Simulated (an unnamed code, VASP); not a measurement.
# Cross-check of CF (F-CC-F chair 5 layers, AA) between VASP and the unnamed code

Wanted: the spread between two codes on one cell, functional and k mesh. Of the first pair: The structure shown is the start of the unnamed-code relaxation below; VASP solves that cell, so the two are compared at the walk's first step.

Main program and level: unnamed code; plane waves, with VASP 6.6.1 beside it; PBE with D3(BJ).

### 1. The starting structure

The cell holds 20 atoms: 10 F and 10 C. Its edges and angles: a = 2.508 Å, b = 2.508 Å, c = 77.067 Å, α = 90.0°, β = 90.0°, γ = 120.0°. Vacuum lies along c. The height across the vacuum is the one that the program set for its solve, not the one typed.

### 2. The unnamed code: relaxation, PBE with D3(BJ)

The unnamed code runs on its default PAW (the set named soft_2) files.

The two programs are compared at the cell with which this relaxation starts, whose forces are those of its first step.

input.yaml

```yaml
crystal:
  lattice:
    - [2.508, 0.0, 0.0]
    - [-1.254, 2.1719917127, 0.0]
    - [0.0, 0.0, 44.6333333333]
  atoms:
    - { symbol: F, position: [0.6666666667, 0.3333333333, 0.2016430172] }
    - { symbol: C, position: [0.6666666667, 0.3333333333, 0.2314413742] }
    - { symbol: C, position: [0.3333333333, 0.6666666667, 0.2427931292] }
    - { symbol: F, position: [0.3333333333, 0.6666666667, 0.2725914862] }
    - { symbol: F, position: [0.6666666667, 0.3333333333, 0.3330843913] }
    - { symbol: C, position: [0.6666666667, 0.3333333333, 0.3628827483] }
    - { symbol: C, position: [0.3333333333, 0.6666666667, 0.3742345034] }
    - { symbol: F, position: [0.3333333333, 0.6666666667, 0.4040328603] }
    - { symbol: F, position: [0.6666666667, 0.3333333333, 0.4645257655] }
    - { symbol: C, position: [0.6666666667, 0.3333333333, 0.4943241225] }
    - { symbol: C, position: [0.3333333333, 0.6666666667, 0.5056758775] }
    - { symbol: F, position: [0.3333333333, 0.6666666667, 0.5354742345] }
    - { symbol: F, position: [0.6666666667, 0.3333333333, 0.5959671397] }
    - { symbol: C, position: [0.6666666667, 0.3333333333, 0.6257654966] }
    - { symbol: C, position: [0.3333333333, 0.6666666667, 0.6371172517] }
    - { symbol: F, position: [0.3333333333, 0.6666666667, 0.6669156087] }
    - { symbol: F, position: [0.6666666667, 0.3333333333, 0.7274085138] }
    - { symbol: C, position: [0.6666666667, 0.3333333333, 0.7572068708] }
    - { symbol: C, position: [0.3333333333, 0.6666666667, 0.7685586258] }
    - { symbol: F, position: [0.3333333333, 0.6666666667, 0.7983569828] }
  periodic: [true, true, false]
kpoints:
  mp_grid: { grid: [18, 18, 1] }
hamiltonian:
  xc: pbe
  dispersion: d3bj
scf:
  occupations: { method: fermi_dirac, width: 0.05 }
  convergence: { dr2_threshold: 1.0e-09 }
relax:
  f_tol: 0.004
  max_steps: 90
  cell: {}
output:
  write_potential: true
  write_density: true
  volumetric_format: npy
```

Command:

```console
dft run input.yaml --threads 8 --pin off --max-ram 12288MiB --backend cpu --events-out ev --progress --plain --runs-dir out
```

Numbers of over 12 decimals in the logs are rounded to 6 here.

What it wrote:

```text
Warning: crystal.periodic: the lattice vector that does not repeat stood 0.000° off the slab's normal, 44.633 Å along it as the deck builds it. The run solves the slab on a vector along the normal, 77.067 Å long, with every atom where it was (on the deck's vector they left 18.00 Å outside them, and the widest stretch free of ions among them is 2.70 Å). A fractional position that the run reports is one of the run's ce [...]
Warning: relax.cell: scf.convergence.dr2_threshold = 1e-9 eV is looser than the 1.49031173198e-10 eV advised for a relaxation that steers and ends on the stress (1e-10 eV for each atom of the cell: 20, times the square of relax.cell.stress_2d_tol = 0.05 N/m over 36.6 Å (the atoms' height at the walk's start and 5 Å past either face), 1.365e-2 GPa, over a crystal's default 0.05). What an SCF threshold leaves in a stress goes as its square root, and in the free energy as the threshold itself, and one threshold admits the most on a small cell: [figures from the program's tests cut] Set scf.convergence.dr2_threshold to 1.49031173198e-10 eV or tighter. [rest of the remark cut]
[...]
SCF converged after 5 iterations
an eigenvalue changed by more than its tolerance at an iteration that met the thresholds in force, so the SCF went on 2 times, its first undamped step at iteration 4: the last check found none over its tolerance
Free energy (F): -10583.250622 eV
Harris-Foulkes:  -10583.250622 eV  (|F-HF|=2.40e-10)
Internal energy: -10583.250622 eV  (E = F + TS)
E sigma→0 (E₀):  -10583.250622 eV
Fermi energy:    -6.127436 eV
--- Per-component energies (eV) ---
  E_band       = -1911.825739
  E_kinetic    = 2958.165869
  E_local      = -1779751.288855  (includes V_loc(G=0)·N_el)
  E_nonlocal   = 997.642008
  E_hartree    = 888107.458312
  E_xc         = -1270.620678
  E_vxc        = -1608.678626  (∫ρ·V_xc dr)
  E_paw        = -2993.711026  (= ΣΔE_a)
  E_vpaw       = -722.600068  (= ΣTr[D̂ρ^β])
  E_aug_tail   = 0.020870  (compensation charges beyond the density's cutoff)
  E_ewald      = 881370.781799
  E_disp       = -1.698920  (pairwise vdW)
  E_smearing   = -0.000000  (= −TS)
  E_closure    = 0.000000  (closes the sum)
  Σ components = -10583.250622   (vs F -10583.250622, Δ=0.00e0)
--- Forces (eV/Å), atoms counted from 1 ---
  atom   1  F     -0.00000000     0.00000000    -0.00001644
  atom   2  C      0.00000000    -0.00000000     0.00005062
  atom   3  C     -0.00000000     0.00000000    -0.00008977
  atom   4  F      0.00000000    -0.00000000    -0.00003577
  atom   5  F     -0.00000000     0.00000000     0.00005487
  atom   6  C      0.00000000    -0.00000000     0.00009148
  atom   7  C      0.00000000     0.00000000    -0.00007103
  atom   8  F      0.00000000    -0.00000000    -0.00005574
  atom   9  F     -0.00000000     0.00000000     0.00009317
  atom  10  C      0.00000000    -0.00000000     0.00010277
  atom  11  C      0.00000000     0.00000000    -0.00010277
  atom  12  F      0.00000000    -0.00000000    -0.00009317
  atom  13  F     -0.00000000     0.00000000     0.00005574
  atom  14  C      0.00000000    -0.00000000     0.00007103
  atom  15  C     -0.00000000     0.00000000    -0.00009148
  atom  16  F      0.00000000    -0.00000000    -0.00005487
  atom  17  F     -0.00000000     0.00000000     0.00003577
  atom  18  C      0.00000000    -0.00000000     0.00008977
  atom  19  C      0.00000000     0.00000000    -0.00005062
  atom  20  F      0.00000000    -0.00000000     0.00001644
  max |Σ_I F_I| component: 6.48e-17 eV/Å
--- 2D stress c σ (N/m, compression-positive) ---
        0.004820      -0.000000       0.000000
       -0.000000       0.004820       0.000000
        0.000000       0.000000       0.000000
  P = ½ c Tr σ = 0.0048 N/m
--- Band table (eV; the first three rows and the last of 37) ---
  k-point 0: bands = ["-33.3230", "-33.3133", "-33.3009", "-33.2896", "-33.2829", "-32.8273", "-32.8146", "-32.7995", "-32.7866", "-32.7787", "-24.0683", "-24.0541", "-24.0356", "-24.0176", "-24.0046", "-16.9823", "-16.8992", "-16.7828", "-16.6605", "-16.5658", "-14.0356", "-13.9153", "-13.7593", "-13.6092", "-13.5010", "-11.9629", "-11.9629", "-11.9597", "-11.9597", "-11.9558", "-11.9558", "-11.9522", "-11.9522", "- [...]
  k-point 1: bands = ["-33.2953", "-33.2857", "-33.2733", "-33.2622", "-33.2556", "-32.8072", "-32.7946", "-32.7797", "-32.7670", "-32.7592", "-24.0200", "-24.0061", "-23.9879", "-23.9703", "-23.9576", "-16.9541", "-16.8720", "-16.7572", "-16.6366", "-16.5430", "-14.0549", "-13.9361", "-13.7822", "-13.6341", "-13.5275", "-12.1728", "-12.1702", "-12.1675", "-12.1643", "-12.1642", "-12.0309", "-12.0275", "-12.0235", "- [...]
  k-point 2: bands = ["-33.2146", "-33.2052", "-33.1931", "-33.1823", "-33.1759", "-32.7489", "-32.7367", "-32.7223", "-32.7101", "-32.7027", "-23.8752", "-23.8622", "-23.8451", "-23.8286", "-23.8168", "-16.8737", "-16.7946", "-16.6840", "-16.5679", "-16.4781", "-14.1182", "-14.0046", "-13.8578", "-13.7169", "-13.6156", "-12.7489", "-12.7462", "-12.7422", "-12.7384", "-12.7367", "-12.2213", "-12.2176", "-12.2133", "- [...]
  k-point 36: bands = ["-32.0899", "-32.0899", "-32.0898", "-32.0898", "-32.0895", "-32.0895", "-32.0890", "-32.0890", "-32.0790", "-32.0790", "-19.3831", "-19.3831", "-19.3777", "-19.3777", "-19.3710", "-19.3710", "-19.3653", "-19.3653", "-19.3619", "-19.3619", "-17.0516", "-17.0481", "-17.0439", "-17.0405", "-17.0393", "-14.9124", "-14.9124", "-14.8875", "-14.8875", "-14.8552", "-14.8552", "-14.8243", "-14.8243", " [...]
  ° read free of the cell's end (the report's vacuum.weakly_bound_levels)
--- Relaxed structure (13 steps of the walk, 13 accepted, 3 SCFs on fresh bases) ---
  F+E_penalty+E_count = -10583.25062185 eV   max|allowed force component| = 1.028e-4 eV/Å   (the final SCF, on the basis selected at the relaxed cell)
  cell:  # Å, volume = 450.3309 Å³
    - [2.597570, 0.0, 0]
    - [-1.298785, 2.249562, 0]
    - [0, 0, 77.066667]
  atoms:
    - { symbol: F, position: [0.666667, 0.333333, 0.114669] }
    - { symbol: C, position: [0.666667, 0.333333, 0.132465] }
    - { symbol: C, position: [0.333333, 0.666667, 0.138851] }
    - { symbol: F, position: [0.333333, 0.666667, 0.156642] }
    - { symbol: F, position: [0.666667, 0.333333, 0.191663] }
    - { symbol: C, position: [0.666667, 0.333333, 0.209454] }
    - { symbol: C, position: [0.333333, 0.666667, 0.215839] }
    - { symbol: F, position: [0.333333, 0.666667, 0.233630] }
    - { symbol: F, position: [0.666667, 0.333333, 0.268593] }
    - { symbol: C, position: [0.666667, 0.333333, 0.286384] }
    - { symbol: C, position: [0.333333, 0.666667, 0.292769] }
    - { symbol: F, position: [0.333333, 0.666667, 0.310560] }
    - { symbol: F, position: [0.666667, 0.333333, 0.345522] }
    - { symbol: C, position: [0.666667, 0.333333, 0.363313] }
    - { symbol: C, position: [0.333333, 0.666667, 0.369698] }
    - { symbol: F, position: [0.333333, 0.666667, 0.387489] }
    - { symbol: F, position: [0.666667, 0.333333, 0.422510] }
    - { symbol: C, position: [0.666667, 0.333333, 0.440301] }
    - { symbol: C, position: [0.333333, 0.666667, 0.446688] }
    - { symbol: F, position: [0.333333, 0.666667, 0.464483] }
```

Wall time 3.3 min (8 threads of Arm Neoverse V2, shared host).

[end of part 1 of 3]

[Lines on the potential files, build, host, timing and source positions are cut from VASP's logs without a mark.]

[Logs are printed without paths, hosts, clocks, repeated set-up lines and the standing remarks that a program may print on its own settings, such as how far it seeks lower states.]

[Hosts, paths, dates, database ids (printed as entryN), source tags and the programs' standing remarks are cut or masked in the printed files.]

[VASP runs that did not converge can be left out without a line of their own.]
